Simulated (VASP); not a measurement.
# SrZr2O3 (P6/mmm) in VASP: phonons with PBE

Aim: the phonons of SrZr2O3 with PBE.

Program: VASP 6.6.1. These are calculated values, not measurements. Logs are shortened: lines on timing, memory, paths and dates and some standing lists are left out, and cuts for length are marked.

### 1 Starting point

The structure is hexagonal, space group P6/mmm (No. 191). Conventional cell: a = 5.482 Å, b = 5.482 Å, c = 3.264 Å, α = 90.00°, β = 90.00°, γ = 120.00°. Sr (site symmetry 6/mmm) is surrounded by 6 O at 2.74 Å. Zr (site symmetry -6m2) has 6 O at 2.27 Å as nearest neighbours. O (site symmetry mmm) is surrounded by 4 Zr at 2.27 Å.

The cell was built by a generator and needn't be a form met in nature.

### 2 Phonons, PBE

Contents of POSCAR:

```
SrZr2O3
1.0
    5.4820590000      0.0000000000      0.0000000000
   -2.7410290000      4.7476020000      0.0000000000
    0.0000000000      0.0000000000      3.2643800000
Sr Zr O
1 2 3
Direct
    0.0000000000      0.0000000000      0.0000000000
    0.3333330000      0.6666670000      0.5000000000
    0.6666670000      0.3333330000      0.5000000000
    0.5000000000      0.0000000000      0.0000000000
    0.0000000000      0.5000000000      0.0000000000
    0.5000000000      0.5000000000      0.0000000000
```

Contents of INCAR.step1:

```
PREC = Accurate ; ENCUT = 520
EDIFF = 1E-8 ; ISMEAR = 0
SIGMA = 0.1 ; LREAL = F
LASPH = T ; NELM = 80
ALGO = Normal ; ISIF = 3
LWAVE = F ; LCHARG = F
GGA = PE ; KPAR = 4
IBRION = 2 ; NSW = 40
EDIFFG = -0.002
```

Contents of INCAR.step2:

```
PREC = Accurate ; ENCUT = 520
EDIFF = 1E-8 ; ISMEAR = 0
SIGMA = 0.1 ; LREAL = F
LASPH = T ; NELM = 80
ALGO = Normal ; ISIF = 2
LWAVE = F ; LCHARG = F
GGA = PE ; KPAR = 4
IBRION = 6 ; NFREE = 2
POTIM = 0.015 ; NSW = 1
```

Contents of KPOINTS:

```
Automatic mesh
0
Gamma
  6 6 10
```

Potentials or basis: VASP PAW PBE potentials, release 64 (Sr_sv, Zr_sv, O).

Command:

```sh
cat potpaw_PBE.64/Sr_sv/POTCAR potpaw_PBE.64/Zr_sv/POTCAR potpaw_PBE.64/O/POTCAR > POTCAR
cp INCAR.step1 INCAR
mpirun -np 4 vasp_std > vasp.out
cp CONTCAR POSCAR
cp INCAR.step2 INCAR
mpirun -np 4 vasp_std > vasp.out
```

OUTCAR:

```text
PREC = Accurate
   ENCUT = 520
   EDIFF = 1E-8
   ISMEAR = 0
   LREAL = F
   LASPH = T
   NELM = 80
   ISIF = 2
   GGA = PE
   IBRION = 6
   NFREE = 2
   POTIM = 0.015
   NSW = 1

 ion  position               nearest neighbor table
   1  0.000  0.000  0.000-   5 2.74   5 2.74   6 2.74   6 2.74   4 2.74   4 2.74   3 3.56   3 3.56
                             2 3.56   2 3.56   2 3.56   3 3.56   2 3.56   3 3.56   2 3.56   3 3.56
   2  0.333  0.667  0.500-   4 2.27   4 2.27   5 2.27   5 2.27   6 2.27   6 2.27   3 3.16   3 3.16
                             3 3.16   1 3.56   1 3.56   1 3.56   1 3.56   1 3.56   1 3.56
   3  0.667  0.333  0.500-   4 2.27   4 2.27   5 2.27   5 2.27   6 2.27   6 2.27   2 3.16   2 3.16
                             2 3.16   1 3.56   1 3.56   1 3.56   1 3.56   1 3.56   1 3.56
   4  0.500  0.000  0.000-   2 2.27   3 2.27   2 2.27   3 2.27   1 2.74   1 2.74
   5  0.000  0.500  0.000-   2 2.27   3 2.27   2 2.27   3 2.27   1 2.74   1 2.74
   6  0.500  0.500  0.000-   2 2.27   3 2.27   2 2.27   3 2.27   1 2.74   1 2.74

  LATTYP: Found a hexagonal cell.
 ALAT       =     5.4816159417
 C/A-ratio  =     0.5954927826

  Lattice vectors:

 A1 = (   5.4816159417,  -0.0000000000,   0.0000000000)
 A2 = (  -2.7408074709,   4.7472183004,   0.0000000000)
 A3 = (   0.0000000000,   0.0000000000,   3.2642627302)

Analysis of symmetry for initial positions (statically):
=====================================================================
 Subroutine PRICEL returns:
 Original cell was already a primitive cell.

 Routine SETGRP: Setting up the symmetry group for a
 hexagonal supercell.

 Subroutine GETGRP returns: Found 24 space group operations
 (whereof 24 operations were pure point group operations)
 out of a pool of 24 trial point group operations.

The static configuration has the point symmetry D_6h.

Analysis of symmetry for dynamics (positions and initial velocities):
=====================================================================
 Subroutine PRICEL returns:
 Original cell was already a primitive cell.

 Routine SETGRP: Setting up the symmetry group for a
 hexagonal supercell.

 Subroutine GETGRP returns: Found 24 space group operations
 (whereof 24 operations were pure point group operations)
 out of a pool of 24 trial point group operations.

The dynamic configuration has the point symmetry D_6h.

 Subroutine INISYM returns: Found 24 space group operations
 (whereof 24 operations are pure point group operations),
 and found     1 'primitive' translations

----------------------------------------------------------------------------------------

                                     Primitive cell

  volume of cell :      84.9440

  direct lattice vectors                    reciprocal lattice vectors
     5.481615942 -0.000000000  0.000000000     0.182427957  0.105324819  0.000000000
    -2.740807471  4.747218300  0.000000000     0.000000000  0.210649677  0.000000000
     0.000000000  0.000000000  3.264262730     0.000000000  0.000000000  0.306347890

  length of vectors
     5.481615942  5.481615381  3.264262730     0.210649655  0.210649677  0.306347890

  position of ions in fractional coordinates (direct lattice)
     0.000000000  0.000000000  0.000000000
     0.333333000  0.666667000  0.500000000
     0.666667000  0.333333000  0.500000000
     0.500000000  0.000000000  0.000000000
     0.000000000  0.500000000  0.000000000
     0.500000000  0.500000000  0.000000000

  ion indices of the primitive-cell ions
   primitive index   ion index
                 1           1
                 2           2
                 3           3
                 4           4
                 5           5
                 6           6

[... 99 lines left out ...]
   IVDW    =     0    specifies the selected vdW correction
   LEPSILON=     F    determine dielectric tensor
   LRPA    =     F    only Hartree local field effects (RPA)
 finite differences with symmetry
 non-spin polarized calculation
 Gauss-broadening in eV      SIGMA  =   0.10
  energy-cutoff  :      520.00
  volume of cell :       84.94
 maximum number of plane-waves:      2328
 NGX is ok and might be reduce to    42
   NGX = 21   NGY = 21   NGZ = 13

--------------------------------------- Ionic step        1  -------------------------------------------

 number of electron      51.9999973 magnetization

 Free energy of the ion-electron system (eV)
  ---------------------------------------------------
  ext. energy  EPLUGINS =         0.00000000
  ---------------------------------------------------
  free energy    TOTEN  =       -48.13382055 eV

  energy without entropy =      -48.11905639  energy(sigma->0) =      -48.12643847

------------------------ aborting loop because EDIFF is reached ----------------------------------------

  FORCE on cell =-STRESS in cart. coord.  units (eV):
  Direction    XX          YY          ZZ          XY          YZ          ZX
  --------------------------------------------------------------------------------------
  -------------------------------------------------------------------------------------
  Total        0.0006102      0.0006102      0.0072884      0.0000000     -0.0000000     -0.0000000
  in kB        0.0115097      0.0115097      0.1374714      0.0000000     -0.0000000     -0.0000000
  external PRESSURE =       0.0534970 kB  Pullay stress =       0.0000000 kB
[... 101 lines left out ...]
  FREE ENERGIE OF THE ION-ELECTRON SYSTEM (eV)
  ---------------------------------------------------
  free  energy   TOTEN  =       -48.1330866639 eV

  energy  without entropy=      -48.1183213687  energy(sigma->0) =      -48.12570402

[... ionic steps 4 to 12 ...]

--------------------------------------- Ionic step       13  -------------------------------------------

 number of electron      51.9999977 magnetization

------------------------ aborting loop because EDIFF is reached ----------------------------------------
[... 75 lines left out ...]
--------------------------------------- Ionic step       15  -------------------------------------------

 number of electron      51.9999976 magnetization

 Free energy of the ion-electron system (eV)
  ---------------------------------------------------
  ext. energy  EPLUGINS =         0.00000000
  ---------------------------------------------------
  free energy    TOTEN  =       -48.13294609 eV

  energy without entropy =      -48.11818107  energy(sigma->0) =      -48.12556358

 E-fermi :   8.6720     XC(G=0): -11.4057

 val. band max:        8.6654405720   @ k =   0.3333   0.0000   0.0000
 cond. band min:       8.6931692913   @ k =   0.0000   0.0000   0.4000
 fundamental gap:      0.0277287193
 Fermi energy:         8.6719986673

 k-point     1 :       0.0000    0.0000    0.0000
  band No.  band energies     occupation
      1     -41.5052      2.00000
      2     -41.4137      2.00000
      3     -26.4167      2.00000
      4     -19.9148      2.00000
      5     -19.9145      2.00000
      6     -19.4028      2.00000
[... 805 lines left out ...]
     30      10.7599      0.00000
     31      11.6686      0.00000

 [... further k-points ...]

------------------------ aborting loop because EDIFF is reached ----------------------------------------

  FORCE on cell =-STRESS in cart. coord.  units (eV):
  Direction    XX          YY          ZZ          XY          YZ          ZX
  --------------------------------------------------------------------------------------
  -------------------------------------------------------------------------------------
  Total        0.0014042      0.0061660      0.0137465      0.0000000      0.0000000      0.0000000
  in kB        0.0264859      0.1163011      0.2592806      0.0000000      0.0000000      0.0000000
  external PRESSURE =       0.1340226 kB  Pullay stress =       0.0000000 kB
[... 21 lines left out ...]
  FREE ENERGIE OF THE ION-ELECTRON SYSTEM (eV)
  ---------------------------------------------------
  free  energy   TOTEN  =       -48.1329460884 eV

  energy  without entropy=      -48.1181810704  energy(sigma->0) =      -48.12556358

 INTERNAL STRAIN TENSORS FROM DISPLACED ATOMS
 ============================================

 INTERNAL STRAIN TENSOR FOR ION    1 for displacements in x,y,z  (eV/Angst):
          X           Y           Z          XY          YZ          ZX
  --------------------------------------------------------------------------------
  x     0.00000     0.00000     0.00000     0.00000     0.00000     0.00000
  y     0.00000     0.00000     0.00000     0.00000     0.00000     0.00000
  z     0.00000     0.00000     0.00000     0.00000     0.00000     0.00000

 INTERNAL STRAIN TENSOR FOR ION    6 for displacements in x,y,z  (eV/Angst):
          X           Y           Z          XY          YZ          ZX
  --------------------------------------------------------------------------------
  x     0.00000     0.00000     0.00000     0.00000     0.00000     0.00000
  y     0.00000     0.00000     0.00000     0.00000     0.00000     0.00000
  z     0.00000     0.00000     0.00000     0.00000     0.00000     0.00000

 Eigenvectors and eigenvalues of the dynamical matrix
 ----------------------------------------------------

   1 f  =   17.423569 THz   109.475511 2PiTHz  581.187694 cm-1    72.058058 meV
             X         Y         Z           dx          dy          dz
      0.000000  0.000000  0.000000    -0.000000   -0.000000   -0.000000
     -0.000002  3.164814  1.632131     0.000000    0.000000    0.000000
      2.740811  1.582405  1.632131     0.000000    0.000000    0.000000
      2.740808 -0.000000  0.000000     0.000000    0.577350    0.000000
     -1.370404  2.373609  0.000000    -0.500000   -0.288675    0.000000
      1.370404  2.373609  0.000000     0.500000   -0.288675   -0.000000
[... 145 lines left out ...]
  18 f/i=    0.005723 THz     0.035961 2PiTHz    0.190911 cm-1     0.023670 meV
             X         Y         Z           dx          dy          dz
      0.000000  0.000000  0.000000    -0.466561   -0.239516   -0.000000
     -0.000002  3.164814  1.632131    -0.476375   -0.244554   -0.000000
      2.740811  1.582405  1.632131    -0.476375   -0.244554   -0.000000
      2.740808 -0.000000  0.000000    -0.199978   -0.102581   -0.000000
     -1.370404  2.373609  0.000000    -0.199826   -0.102574   -0.000000
      1.370404  2.373609  0.000000    -0.199895   -0.102709   -0.000000

 ELASTIC MODULI CONTR FROM IONIC RELAXATION (kBar)
 Direction    XX          YY          ZZ          XY          YZ          ZX
 --------------------------------------------------------------------------------
 XX         -43.0395     43.0395     -0.0000     -0.0000     -0.0000      0.0000
 YY          43.0395    -43.0395      0.0000     -0.0000      0.0000      0.0000
 ZZ          -0.0000      0.0000     -0.0000     -0.0000      0.0000      0.0000
 XY          -0.0000     -0.0000     -0.0000    -43.0395      0.0000      0.0000
 YZ          -0.0000      0.0000      0.0000      0.0000     -0.0000      0.0000
 ZX           0.0000      0.0000      0.0000      0.0000      0.0000      0.0000
 --------------------------------------------------------------------------------
```

Run time: 7.2 min. Hardware: 4 MPI ranks of Intel Xeon Platinum 8488C (Sapphire Rapids), shared host; peak memory 0.56 GiB.

Results:

| Property | Result |
| --- | --- |
| Highest phonon frequency at Γ, LO-TO splitting left out | 581 cm⁻¹ |

Phonon frequencies in cm⁻¹ (negative: imaginary):
| q point | frequencies |
| --- | --- |
| (0.000, 0.000, 0.000) | 0 0 0 115 158 163 163 164 187 187 229 229 357 357 405 417 417 581 |
